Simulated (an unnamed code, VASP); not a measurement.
## One calculation of Si2GeC3, two programs

Contents of INCAR:

```
SYSTEM = Si2GeC3
  PREC = Accurate
  ENCUT = 600
  EDIFF = 1E-6
  ISMEAR = 0
  SIGMA = 0.1
  LREAL = .False.
  LASPH = .True.
  NELM = 100
  ALGO = Normal
  ISIF = 3
  LWAVE = .False.
  LCHARG = .False.
  GGA = PE
  IBRION = 2
  NSW = 90
  EDIFFG = -0.04
```

File KPOINTS:

```
Automatic mesh
0
Gamma
  6 6 1
  0 0 0
```

The input POSCAR:

```
Si2GeC3
1.0
    3.4575719400      0.0000000000      0.0000000000
   -1.7287859700      2.9943451400      0.0000000000
    0.0000000000      0.0000000000     17.0225838800
Si Ge C
4 2 6
Direct
    0.3333333300      0.6666666700      0.3333333300
    0.3333333300      0.6666666700      0.6666666700
    0.6666666700      0.3333333300      0.1666666700
    0.6666666700      0.3333333300      0.8333333300
    0.3333333300      0.6666666700      0.0000000000
    0.6666666700      0.3333333300      0.5000000000
    0.3333333300      0.6666666700      0.1283333300
    0.3333333300      0.6666666700      0.4616666600
    0.3333333300      0.6666666700      0.7950000000
    0.6666666700      0.3333333300      0.2950000000
    0.6666666700      0.3333333300      0.6283333300
    0.6666666700      0.3333333300      0.9616666600
```

Input for the unnamed code:

```yaml
crystal:
  lattice:
    - [3.45757194, 0.0, 0.0]
    - [-1.72878597, 2.99434514, 0.0]
    - [0.0, 0.0, 17.02258388]
  atoms:
    - { symbol: Si, position: [0.33333333, 0.66666667, 0.33333333] }
    - { symbol: Si, position: [0.33333333, 0.66666667, 0.66666667] }
    - { symbol: Si, position: [0.66666667, 0.33333333, 0.16666667] }
    - { symbol: Si, position: [0.66666667, 0.33333333, 0.83333333] }
    - { symbol: Ge, position: [0.33333333, 0.66666667, 0.0] }
    - { symbol: Ge, position: [0.66666667, 0.33333333, 0.5] }
    - { symbol: C, position: [0.33333333, 0.66666667, 0.12833333] }
    - { symbol: C, position: [0.33333333, 0.66666667, 0.46166666] }
    - { symbol: C, position: [0.33333333, 0.66666667, 0.795] }
    - { symbol: C, position: [0.66666667, 0.33333333, 0.295] }
    - { symbol: C, position: [0.66666667, 0.33333333, 0.62833333] }
    - { symbol: C, position: [0.66666667, 0.33333333, 0.96166666] }
basis:
  ecutwfc: 420
kpoints:
  mp_grid: { grid: [6, 6, 1] }
hamiltonian:
  xc: pbe
scf:
  occupations: { method: gaussian, width: 0.1 }
  lower_state_search: "off"
output:
  forces: true
  stress: true
  eigenvalues: true
relax:
  adjacent_minimum: "off"
  f_tol: 0.04
  max_steps: 70
  cell: { stress_tol: 0.4 }
```

Alike in both runs: task relaxation of cell and atoms; functional PBE; k mesh 6 × 6 × 1; occupations gaussian, width 0.1 eV; no spin polarisation.

|  | VASP | unnamed code |
| --- | --- | --- |
| version | VASP 6.6.1 | unnamed code |
| potentials or method | VASP PAW PBE potentials, release 64 (Si, Ge_d, C) | scalar-relativistic, plane waves, PAW |
| plane-wave cutoff (eV) | 600 | 420 |
| valence electrons in the cell | 68 | 68 |

VASP gave:

- gap on the k mesh at the Fermi level, each at its own relaxed structure (eV): 2.26
- relaxed volume (Å³/atom): 11.03
- relaxed cell length with the largest relative difference (Å): 3.140
- energy change over the relaxation (meV/atom): -472

Task: What did the unnamed code give for the same quantities?

Result: gap on the k mesh at the Fermi level, each at its own relaxed structure (eV): 2.25; relaxed volume (Å³/atom): 11.07; relaxed cell length with the largest relative difference (Å): 3.145; energy change over the relaxation (meV/atom): -468.

Caveats: the volume moved by over 15 %; an odd mesh through Γ misses points on the zone boundary, where band edges often lie. As with any semilocal functional, this PBE gap is likely too small.

How long it took:

- unnamed code: 35 s of wall time on 1 thread of an Arm Neoverse V1, started by `dft run input.yaml --threads 1 --pin off --max-ram 2560MiB --backend cpu --events-out ev --progress --plain --runs-dir out`.

Each run was timed once on a shared host, so it is rough. The unnamed code's time covers its whole relaxation, of 6 steps. The unnamed code was a development build. These times show the scale of the cost.
